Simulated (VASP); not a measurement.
# NiTe2: structure and properties in VASP, part 7 of 11

What structure and properties does PBEsol + U give NiTe2, and how near are they to the measured ones? The start is a cell from a database of measured crystal structures.

VASP 6.6.1, plane waves and PAW; the level of theory is named at each step.

Still holding for the runs below: This run allows spin, but its moments start at zero, where symmetry between the spins tends to hold them, although Ni can carry a moment. The k-mesh is coarse for a metal. A U on the itinerant d states of such a compound is hard to justify; it moves the bands at the Fermi level.

So far. Step 7 (Full relaxation (PBEsol + U)): It ends with a largest force of 0.008 eV/Å and a pressure of 0.02 GPa. Step 8 (Second relaxation): It ends with a largest force of 0.003 eV/Å and a pressure of 0.03 GPa. The volume moved by only 0.05 %, so the volume is settled. The relaxed cell has a = 3.792, c = 5.097 Å (conventional setting).

The database entry behind the starting cell is an old determination (1938), so it need not match the best structure at ambient conditions.

### Step 9. Density, ELF and potential (PBEsol + U)

Level of this step: PBEsol, DFT+U (Ni d 5 eV), zero-moment start; plane waves and PAW (Ni, Te) (VASP).

A single point on the relaxed cell gives a clean self-consistent state, with density, ELF and potential written out.

Input file INCAR:

```
SYSTEM = NiTe2
PREC = Accurate
ENCUT = 400
EDIFF = 1E-06
NELM = 100
ISMEAR = 0
SIGMA = 0.05
LREAL = .FALSE.
ALGO = Normal
GGA = PS
NBANDS = 18
ISPIN = 2
MAGMOM = 0 -0 -0
LDAU = .TRUE.
LDAUTYPE = 2
LDAUL = 2 -1
LDAUU = 5 0
LDAUJ = 0 0
LDAUPRINT = 1
LASPH = .TRUE.
LMAXMIX = 4
LORBIT = 11
LWAVE = .FALSE.
LCHARG = .TRUE.
ISIF = 2
LELF = .TRUE.
LVHAR = .TRUE.
```

Input file POSCAR:

```
NiTe2
1.0
    3.7917165572      0.0000000000      0.0000000000
   -1.8958582786      3.2837228624      0.0000000000
    0.0000000000      0.0000000000      5.0968265630
Ni Te
1 2
Direct
    0.0000000000      0.0000000000      0.0000000000
    0.3333333333      0.6666666667      0.2534662775
    0.6666666667      0.3333333333      0.7465337225
```

Input file KPOINTS:

```
Automatic mesh
0
Gamma
8 8 5
0 0 0
```

PAW data sets: Ni and Te (PBE family, release 64).

The run is started by

```sh
> mpirun -np 8 vasp_std
```

What it wrote:

```text
[banner, memory and clock lines left out]
running    8 mpi-ranks, on    1 nodes
 distrk:  each k-point on    8 cores,    1 groups
 distr:  one band on    1 cores,    8 groups

 POSCAR found type information on POSCAR NiTe
 POSCAR found :  2 types and       3 ions
 [... a notice as in an earlier step ...]

 [... a notice as in an earlier step ...]

 LDA part: xc-table for (Slater+PW92), standard interpolation
|                                                                             |
|           W    W    AA    RRRRR   N    N  II  N    N   GGGG   !!!           |
|           W    W   A  A   R    R  NN   N  II  NN   N  G    G  !!!           |
|           W    W  A    A  R    R  N N  N  II  N N  N  G       !!!           |
|           W WW W  AAAAAA  RRRRR   N  N N  II  N  N N  G  GGG   !            |
|           WW  WW  A    A  R   R   N   NN  II  N   NN  G    G                |
|           W    W  A    A  R    R  N    N  II  N    N   GGGG   !!!           |
|                                                                             |
|     The number of bands has been changed from the values supplied in        |
|     The orbitals not found in the WAVECAR file will be initialized with     |
|     random numbers, which is usually adequate. For correlated               |
|     calculations, however, you should redo the groundstate calculation.     |
|     I found NBANDS = 18. Now, NBANDS = 24.                                  |
|                                                                             |

 POSCAR, INCAR and KPOINTS ok, starting setup
 FFT: planning ... GRIDC
 FFT: planning ... GRID_SOFT
 FFT: planning ... GRID
 WAVECAR not read
 entering main loop
       N       E                     dE             d eps       ncg     rms          rms(c)
DAV:   1     0.107686661907E+03    0.10769E+03   -0.74560E+03  3856   0.702E+02
DAV:   2    -0.323827142633E+01   -0.11092E+03   -0.10391E+03  4312   0.178E+02
DAV:   3    -0.111739502112E+02   -0.79357E+01   -0.78352E+01  4872   0.541E+01
DAV:   4    -0.113227551902E+02   -0.14880E+00   -0.14874E+00  4512   0.738E+00
DAV:   5    -0.113268278402E+02   -0.40726E-02   -0.40726E-02  4896   0.127E+00    0.126E+01
DAV:   6    -0.113729756334E+02   -0.46148E-01   -0.23957E+00  4592   0.248E+01    0.841E+00
DAV:   7    -0.112539831882E+02    0.11899E+00   -0.24210E+00  4768   0.290E+01    0.671E+00
DAV:   8    -0.110501025820E+02    0.20388E+00   -0.93935E-01  4552   0.149E+01    0.135E+00
DAV:   9    -0.110533853736E+02   -0.32828E-02   -0.56751E-02  4856   0.243E+00    0.344E-01
DAV:  10    -0.110532327305E+02    0.15264E-03   -0.28564E-03  5368   0.687E-01    0.186E-01
DAV:  11    -0.110533791809E+02   -0.14645E-03   -0.58883E-04  6016   0.205E-01    0.614E-02
DAV:  12    -0.110533494832E+02    0.29698E-04   -0.11752E-04  4824   0.130E-01    0.280E-02
DAV:  13    -0.110533531929E+02   -0.37097E-05   -0.14430E-05  6144   0.309E-02    0.113E-02
DAV:  14    -0.110533547689E+02   -0.15760E-05   -0.16168E-06  2680   0.126E-02    0.413E-03
DAV:  15    -0.110533552054E+02   -0.43646E-06   -0.10149E-06  2920   0.689E-03
   1 F= -.11053355E+02 E0= -.11052451E+02  d E =-.180867E-02  mag=    -0.0000
```

Run time: 34 s. Hardware: 8 MPI ranks of Intel Xeon Platinum 8175M at 2.50GHz (Skylake/Cascade Lake), shared host; peak memory 1.1 GiB; 4.4 min of CPU time.

OUTCAR, selected parts (step 9):

```text
   k-points           NKPTS =     40   k-points in BZ     NKDIM =     40   number of bands    NBANDS=     24

   NELECT =      22.0000    total number of electrons

atom =   1  type =  1  l = 2

 onsite density matrix

spin component  1

  0.8811 -0.0000 -0.0000  0.0691  0.0000
 -0.0000  0.8345 -0.0000 -0.0000  0.0691
 -0.0000 -0.0000  0.9260  0.0000 -0.0000
  0.0691 -0.0000  0.0000  0.8345  0.0000
  0.0000  0.0691 -0.0000  0.0000  0.8811

spin component  2

  0.8811 -0.0000 -0.0000  0.0690  0.0000
 -0.0000  0.8345 -0.0000 -0.0000  0.0690
 -0.0000 -0.0000  0.9260  0.0000 -0.0000
  0.0690 -0.0000  0.0000  0.8345  0.0000
  0.0000  0.0690 -0.0000  0.0000  0.8811

 occupancies and eigenvectors

  o =  0.7849  v =  0.0000  0.8123 -0.0000 -0.0000 -0.5833  0.0000  0.0000  0.0000  0.0000  0.0000      0.0000  0.0000  0.0000  0.0000  0.0000  0.0000  0.0000  0.0000  0.0000  0.0000
  o =  0.7849  v = -0.5833  0.0000 -0.0000  0.8123 -0.0000  0.0000  0.0000  0.0000  0.0000  0.0000      0.0000  0.0000  0.0000  0.0000  0.0000  0.0000  0.0000  0.0000  0.0000  0.0000
  o =  0.7849  v =  0.0000  0.0000  0.0000  0.0000  0.0000  0.0000 -0.8123  0.0000 -0.0000  0.5833      0.0000  0.0000  0.0000  0.0000  0.0000  0.0000  0.0000  0.0000  0.0000  0.0000
  o =  0.7849  v =  0.0000  0.0000  0.0000  0.0000  0.0000  0.5833  0.0000  0.0000 -0.8123 -0.0000      0.0000  0.0000  0.0000  0.0000  0.0000  0.0000  0.0000  0.0000  0.0000  0.0000
  o =  0.9260  v =  0.0000  0.0000  1.0000  0.0000  0.0000  0.0000  0.0000  0.0000  0.0000  0.0000      0.0000  0.0000  0.0000  0.0000  0.0000  0.0000  0.0000  0.0000  0.0000  0.0000
  o =  0.9260  v =  0.0000  0.0000  0.0000  0.0000  0.0000  0.0000  0.0000  1.0000  0.0000  0.0000      0.0000  0.0000  0.0000  0.0000  0.0000  0.0000  0.0000  0.0000  0.0000  0.0000
  o =  0.9306  v = -0.0000  0.5833 -0.0000 -0.0000  0.8123  0.0000  0.0000  0.0000  0.0000  0.0000      0.0000  0.0000  0.0000  0.0000  0.0000  0.0000  0.0000  0.0000  0.0000  0.0000
  o =  0.9306  v =  0.8123  0.0000 -0.0000  0.5833  0.0000  0.0000  0.0000  0.0000  0.0000  0.0000      0.0000  0.0000  0.0000  0.0000  0.0000  0.0000  0.0000  0.0000  0.0000  0.0000
  o =  0.9306  v =  0.0000  0.0000  0.0000  0.0000  0.0000  0.0000 -0.5833  0.0000  0.0000 -0.8123      0.0000  0.0000  0.0000  0.0000  0.0000  0.0000  0.0000  0.0000  0.0000  0.0000
  o =  0.9306  v =  0.0000  0.0000  0.0000  0.0000  0.0000 -0.8123  0.0000  0.0000 -0.5833 -0.0000      0.0000  0.0000  0.0000  0.0000  0.0000  0.0000  0.0000  0.0000  0.0000  0.0000

 E-fermi :   8.8285

 spin component 1
 k-point     1 :       0.0000    0.0000    0.0000
  band No.  band energies     occupation
    ...
      4       4.6786      1.00000
      5       4.6786      1.00000
      6       5.8329      1.00000
      7       5.8329      1.00000
      8       6.3280      1.00000
      9       9.3359      0.00000
     10       9.3359      0.00000
     11       9.7000      0.00000
     12       9.7000      0.00000
     13      11.6307      0.00000
    ...

 k-point     2 :       0.1250   -0.0000    0.0000
  band No.  band energies     occupation
    ...
      6       5.7753      1.00000
      7       5.7950      1.00000
      8       6.2715      1.00000
      9       7.7353      1.00000
     10       8.3671      1.00000
     11       9.4281      0.00000
     12      10.4819      0.00000
     13      11.3308      0.00000
     14      13.3553      0.00000
     15      14.6691      0.00000
    ...

  Total       -0.0018343     -0.0018343     -0.0229348      0.0000000      0.0000000      0.0000000
  in kB       -0.0463110     -0.0463110     -0.5790342      0.0000000      0.0000000      0.0000000
  external PRESSURE =      -0.2238854 kB  Pullay stress =       0.0000000 kB

 POSITION                                       TOTAL-FORCE (eV/Angst)
 -----------------------------------------------------------------------------------
      0.00000      0.00000      0.00000         0.000000      0.000000      0.000000
     -0.00000      2.18915      1.29187        -0.000000     -0.000000     -0.003374
      1.89586      1.09457      3.80495         0.000000      0.000000      0.003374
 -----------------------------------------------------------------------------------
    total drift:                               -0.000000      0.000000      0.000000

  FREE ENERGIE OF THE ION-ELECTRON SYSTEM (eV)
  ---------------------------------------------------
  free  energy   TOTEN  =       -11.0533552054 eV

  energy  without entropy=      -11.0515465398  energy(sigma->0) =      -11.05245087

 magnetization (x)
# of ion       s       p       d       tot
------------------------------------------
    1       -0.000   0.000  -0.000  -0.000
    2       -0.000   0.000  -0.000   0.000
    3       -0.000   0.000  -0.000   0.000
--------------------------------------------------
tot         -0.000   0.000  -0.000  -0.000

[... 4 parts as in an earlier step ...]

[... 17 further parts left out ...]
```

With spin, VASP writes an ELF for each channel.

Numbers from this step:

- SCF cycles: 15
- bands: 24
- Fermi energy: 8.829 eV
- pressure: -0.02239 GPa

Valence electrons inside each PAW sphere by angular momentum. Sphere charges, by row:

| atom | s (e) | p (e) | d (e) | tot (e) |
| --- | --- | --- | --- | --- |
| Ni1 | 0.439 | 0.511 | 8.679 | 9.628 |
| Te2 | 1.406 | 1.86 | 0.07 | 3.336 |
| Te3 | 1.406 | 1.86 | 0.07 | 3.336 |

Valence density in the ac plane at fractional y = 0.000, with atoms of Ni within 0.2 Å of it. It is the smooth field of the valence electrons, not physical close to the nuclei.

Values in e/Å³, 18 rows by 14 columns, each cell a mean:
```
10  7  3  1  0  0  0  0  0  0  0  1  3  8
 5  3  1  0  0  0  0  0  0  0  0  1  1  3
 1  1  0  0  0  0  0  0  0  0  0  0  0  1
 0  0  0  0  0  0  0  0  0  0  0  0  0  0
 0  0  0  0  0  0  0  0  0  0  0  0  0  0
 0  0  0  0  0  0  0  0  0  0  0  0  0  0
 0  0  0  0  0  0  0  0  0  0  0  0  0  0
 0  0  0  0  0  0  0  0  0  0  0  0  0  0
 0  0  0  0  0  0  0  0  0  0  0  0  0  0
 0  0  0  0  0  0  0  0  0  0  0  0  0  0
 0  0  0  0  0  0  0  0  0  0  0  0  0  0
 0  0  0  0  0  0  0  0  0  0  0  0  0  0
 0  0  0  0  0  0  0  0  0  0  0  0  0  0
 0  0  0  0  0  0  0  0  0  0  0  0  0  0
 1  0  0  0  0  0  0  0  0  0  0  0  0  1
 3  2  1  0  0  0  0  0  0  0  0  0  1  2
 9  6  2  1  0  0  0  0  0  0  0  1  3  7
13  9  3  1  0  0  0  0  0  0  0  1  5 10
```
Columns run along a (3.8 Å), rows up along c (5.1 Å). Atoms in or near the plane, at fractional coordinates: Ni at (0.00, 0.00).

ELF of down spins in the ac plane at fractional y = 0.000, with atoms of Ni within 0.2 Å of it. It is the smooth field of the valence electrons, not physical close to the nuclei.

Ten even steps from '_' (0.00) to '@' (0.76), each cell a mean:
```
____..::--========----::____
__..::--==++******++--::..__
::::::==**##%%%%%%##++--::::
::::--++##@@@@@@@@%%##==::::
::::--++##@@@@@@@@@@##==--::
....::==##%%@@@@@@%%**==::..
__....--++##%%%%%%**++::....
______..--==++**++==::..____
______..::--======--::..____
______..::==++++++--::..____
____..::==**######**==::..__
....::==**%%@@@@@@%%**--::..
::::--++##@@@@@@@@%%##==--::
::::--++##@@@@@@@@%%##==--::
::::::==**%%%%%%%%%%**--::::
....::--==**######**==::::..
____..::--==========--::____
______::::----------::::____
```
Columns run along a (3.8 Å), rows up along c (5.1 Å). Atoms in or near the plane, at fractional coordinates: Ni at (0.00, 0.00).

Electrostatic potential energy in the ac plane at fractional y = 0.000, with atoms of Ni within 0.2 Å of it. With pseudopotentials it is smooth inside the atoms' cores, unlike the true potential.

Ten even steps from '_' (-66 eV) to '@' (4 eV), each cell a mean:
```
____==%%@@@@@@@@@@@@@@##--__
::==##%%@@@@@@@@@@@@@@%%**--
##%%%%@@@@@@%%%%%%@@@@@@%%##
@@@@@@@@@@%%%%%%%%@@@@@@@@@@
@@@@@@@@@@%%%%%%%%%%@@@@@@@@
@@@@@@@@@@@@%%%%%%@@@@@@@@@@
@@@@@@@@@@@@@@@@@@@@@@@@@@@@
@@@@@@@@@@@@@@@@@@@@@@@@@@@@
@@@@@@@@@@@@@@@@@@@@@@@@@@@@
@@@@@@@@@@@@@@@@@@@@@@@@@@@@
@@@@@@@@@@@@@@@@@@@@@@@@@@@@
@@@@@@@@@@@@%%%%%%@@@@@@@@@@
@@@@@@@@@@%%%%%%%%%%@@@@@@@@
@@@@@@@@@@%%%%%%%%%%@@@@@@@@
%%%%@@@@@@@@%%%%%%@@@@@@%%%%
==++##@@@@@@@@@@@@@@@@%%##++
__..++%%@@@@@@@@@@@@@@##==__
____--%%@@@@@@@@@@@@@@##::__
```
Columns run along a (3.8 Å; values clipped at the 3rd and 97th percentile), rows up along c (5.1 Å). Atoms in or near the plane, at fractional coordinates: Ni at (0.00, 0.00).

In this run the pressure is -0.02 GPa, small enough to go on.

(Continued in part 8 of 11.)

[Lines on the potential files, build, host, timing and source positions are cut from VASP's logs without a mark.]

[Logs are printed without paths, hosts, clocks, repeated set-up lines and the standing remarks that a program may print on its own settings, such as how far it seeks lower states.]

[Hosts, paths, dates, database ids (printed as entryN), source tags and the programs' standing remarks are cut or masked in the printed files.]

[A measured line is paired with the nearest computed mode of its activity, which favours agreement.]

[In band tables of VASP the shares of atoms and orbitals are scaled to a sum of 1 inside the atoms' spheres.]
